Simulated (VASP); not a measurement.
These are Hartree-Fock, VASP's PBE PAW potentials (set 64) (plane waves; VASP) values and carry that method's errors.

Input for VASP

File KPOINTS_OPT:
```
named points and PBE's band edges
10
Reciprocal
  0.000000   0.000000   0.000000 1 ! GAMMA
 -0.500000  -0.500000   0.000000 1 ! X
  0.000000   0.000000   0.500000 1 ! L
 -0.500000  -0.250000   0.250000 1 ! W
 -0.375000   0.000000   0.375000 1 ! K
 -0.375000  -0.375000   0.250000 1 ! U
 -0.035710  -0.035710   0.000000 1 ! near an edge
 -0.392860  -0.392860   0.000000 1 ! near an edge
 -0.357140  -0.357140   0.000000 1 ! near an edge
 -0.428570  -0.428570   0.000000 1 ! near an edge
```

### KPOINTS
```
Automatic mesh
0
Gamma
8 8 8
0 0 0
```

File POSCAR:
```
BAs
1
    0.0000000000     2.4082175096     2.4082175096
    2.4082175096     0.0000000000     2.4082175096
    2.4082175096     2.4082175096     0.0000000000
B As
1 1
Direct
  0.0000000000   0.0000000000   0.0000000000
  0.2500000000   0.2500000000   0.2500000000
```

### INCAR
```
# general
SYSTEM    =  BAs
PREC      =  Accurate
ENCUT     =  520
LREAL     =  F
LASPH     =  T
ISYM      =  3

# electronic loop
EDIFF     =  1E-6
NELM      =  60
ALGO      =  Normal
LMAXMIX   =  4

# smearing
ISMEAR    =  0
SIGMA     =  0.05

# functional
GGA       =  PE
AGGAC     =  0.0
ALDAC     =  0.0
LHFCALC   =  T
AEXX      =  1.0
HFRCUT    =  -1
PRECFOCK  =  Fast

# ions
ISIF      =  2

# output
LWAVE     =  F
LCHARG    =  F
```

POTCAR, in this order: B As (PBE.64 set). Program: vasp_std. Read from the step before: WAVECAR.

Output of the run:

File OSZICAR:
```
       N       E                     dE             d eps       ncg     rms          rms(c)
DAV:   1    -0.196435790687E+02   -0.19644E+02   -0.61251E+00   488   0.236E+01    0.136E+01
DAV:   2    -0.198423662066E+02   -0.19879E+00   -0.54876E-01   512   0.553E+00    0.120E+01
DAV:   3    -0.198500009729E+02   -0.76348E-02   -0.77585E-02   472   0.186E+00    0.781E+00
DAV:   4    -0.198443486273E+02    0.56523E-02   -0.14144E-02   480   0.864E-01    0.463E+00
DAV:   5    -0.198408787243E+02    0.34699E-02   -0.28883E-03   552   0.459E-01    0.264E+00
DAV:   6    -0.198393524911E+02    0.15262E-02   -0.77544E-04   576   0.271E-01    0.147E+00
DAV:   7    -0.198387789540E+02    0.57354E-03   -0.38976E-04   496   0.182E-01    0.805E-01
DAV:   8    -0.198386138031E+02    0.16515E-03   -0.29022E-04   472   0.136E-01    0.433E-01
DAV:   9    -0.198385912241E+02    0.22579E-04   -0.18423E-04   464   0.986E-02    0.227E-01
DAV:  10    -0.198385961173E+02   -0.48932E-05   -0.81235E-05   464   0.625E-02    0.115E-01
DAV:  11    -0.198385970064E+02   -0.88913E-06   -0.22074E-05   496   0.329E-02    0.556E-02
DAV:  12    -0.198385947444E+02    0.22620E-05   -0.36055E-06   480   0.157E-02    0.266E-02
DAV:  13    -0.198385934243E+02    0.13202E-05   -0.21322E-06   448   0.117E-02    0.126E-02
DAV:  14    -0.198385933759E+02    0.48366E-07   -0.22068E-06   424   0.103E-02
   1 F= -.19838593E+02 E0= -.19838593E+02  d E =-.232680E-14
       N       E                     dE             ncg
```

OUTCAR:
```
------------------------ aborting loop because EDIFF is reached ----------------------------------------
  FORCE on cell =-STRESS in cart. coord.  units (eV):
  Direction    XX          YY          ZZ          XY          YZ          ZX
  --------------------------------------------------------------------------------------
  Total       -0.2724882     -0.2724882     -0.2724882      0.0000000      0.0000000      0.0000000
  in kB      -15.6293587    -15.6293587    -15.6293587      0.0000000      0.0000000      0.0000000
  external PRESSURE =     -15.6293587 kB  Pullay stress =       0.0000000 kB
  volume of cell :       27.93
      direct lattice vectors                 reciprocal lattice vectors
     0.000000000  2.408217510  2.408217510    -0.207622442  0.207622442  0.207622442
     2.408217510  0.000000000  2.408217510     0.207622442 -0.207622442  0.207622442
     2.408217510  2.408217510  0.000000000     0.207622442  0.207622442 -0.207622442
  FREE ENERGIE OF THE ION-ELECTRON SYSTEM (eV)
  ---------------------------------------------------
  free  energy   TOTEN  =       -19.8385933759 eV

  energy  without entropy=      -19.8385933759  energy(sigma->0) =      -19.83859338

  exchange ACFDT corr.  =         0.00000000  see jH, gK, PRB 81, 115126
```
(Selected blocks of OUTCAR.)

OUTCAR:
```
 val. band max:        3.9320595834   @ k =   0.0000   0.0000   0.0000

 cond. band min:      11.3248806759   @ k =   0.3750   0.3750   0.0000


 Fermi energy:         4.1819918779

 k-point     1 :       0.0000    0.0000    0.0000
  band No.  band energies     occupation
      1     -17.2920      2.00000
      2       3.9321      2.00000
      3       3.9321      2.00000
      4       3.9321      2.00000
      5      13.9412      0.00000
      6      13.9412      0.00000
      7      13.9412      0.00000
      8      16.4946      0.00000

 k-point     2 :       0.1250    0.0000    0.0000
  band No.  band energies     occupation
      1     -16.9467      2.00000
      2       1.5202      2.00000
      3       3.4326      2.00000
      4       3.4326      2.00000
      5      14.1672      0.00000
      6      14.6475      0.00000
      7      14.6475      0.00000
      8      17.7989      0.00000

 k-point     3 :       0.2500    0.0000    0.0000
  band No.  band energies     occupation
      1     -15.9206      2.00000
      2      -2.6384      2.00000
      3       2.5010      2.00000
      4       2.5010      2.00000
      5      13.8363      0.00000
      6      15.6889      0.00000
      7      15.6889      0.00000
      8      20.1642      0.00000

 k-point     4 :       0.3750    0.0000    0.0000
  band No.  band energies     occupation
      1     -14.3935      2.00000
      2      -6.2956      2.00000
      3       1.7935      2.00000
      4       1.7935      2.00000
      5      13.5026      0.00000
      6      15.8708      0.00000
      7      15.8708      0.00000
      8      20.9785      0.00000

 k-point     5 :       0.5000    0.0000    0.0000
  band No.  band energies     occupation
      1     -13.3391      2.00000
      2      -8.0943      2.00000
      3       1.5487      2.00000
      4       1.5487      2.00000
      5      13.3884      0.00000
      6      15.7820      0.00000
      7      15.7820      0.00000
...
```

The compound is BAs in the zinc blende structure. The cell was relaxed first with PBE, not with Hartree-Fock, so a pressure remains here.
